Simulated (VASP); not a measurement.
**Zr2TaO6: single point with PBE**

Crystal: Zr2TaO6.

```
Zr Ta O
1.0
     0.00000    3.71257    3.71257
     3.71257    0.00000    3.71257
     3.71257    3.71257    0.00000
Zr Ta O
2 1 6
Direct
  0.25000 0.25000 0.25000
  0.75000 0.75000 0.75000
  0.00000 0.00000 0.00000
  0.73938 0.26062 0.26062
  0.26062 0.73938 0.26062
  0.26062 0.73938 0.73938
  0.73938 0.26062 0.73938
  0.26062 0.26062 0.73938
  0.73938 0.73938 0.26062
```

The cell was built by a generator and needn't be a form met in nature.

The cell isn't the ideal one: species swapped into the K2PdCl6 type (Fm-3m, No. 225).

| Item | Value |
| --- | --- |
| Program | VASP 6.6.1 |
| Task | single point |
| Functional | PBE |
| Potentials or basis | VASP PAW PBE potentials, release 64 (Zr_sv, Ta_pv, O) |
| Cutoff | 520 eV |
| k mesh | 10 × 10 × 10 |
| Occupations | gaussian, width 0.1 eV |
| Spin | no spin polarisation |
| Dipole correction | no |
| Further INCAR settings | ALGO = Fast; EDIFF = 1e-06; NBANDS = 46 |

```json
{
  "Pressure": "0.8 GPa",
  "Largest force": "0.113 eV/Å",
  "Band gap on the k mesh": "none (metal or under the smearing width)"
}
```

Forces in eV/Å, atoms in the order of the input:
```
Zr   0.000  0.000  0.000
Zr   0.000  0.000  0.000
Ta   0.000  0.000  0.000
O    0.113  0.000  0.000
O    0.000  0.113  0.000
O   -0.113  0.000  0.000
O    0.000 -0.113  0.000
O    0.000  0.000  0.113
O    0.000  0.000 -0.113
```

Levels at points of the mesh, in eV from the Fermi level:
| k point | band 31 | band 32 | band 33 | band 34 | band 35 | band 36 | band 37 | band 38 | band 39 | band 40 |
| --- | --- | --- | --- | --- | --- | --- | --- | --- | --- | --- |
| (0.00, 0.00, 0.00) | -2.02 | -2.02 | -1.69 | -1.69 | -1.69 | -1.07 | -1.07 | -0.12 | -0.12 | -0.12 |
| (0.50, 0.00, 0.00) | -3.15 | -2.81 | -2.78 | -1.55 | -1.55 | 0.07 | 0.07 | 0.43 | 0.43 | 1.07 |
| (0.50, 0.50, 0.00) | -4.12 | -2.73 | -2.41 | -2.02 | -2.02 | 0.50 | 0.65 | 0.66 | 1.00 | 1.56 |

Wall time 7.6 min on 1 thread of Intel(R) Xeon(R) Platinum 8488C (Sapphire Rapids) (shared host), peak memory 0.36 GiB.

Caveat: an odd number of electrons without spin polarisation forces a metal; a magnetic or distorted state may lie lower. Spin-orbit coupling is left out, which matters for the levels of Ta.
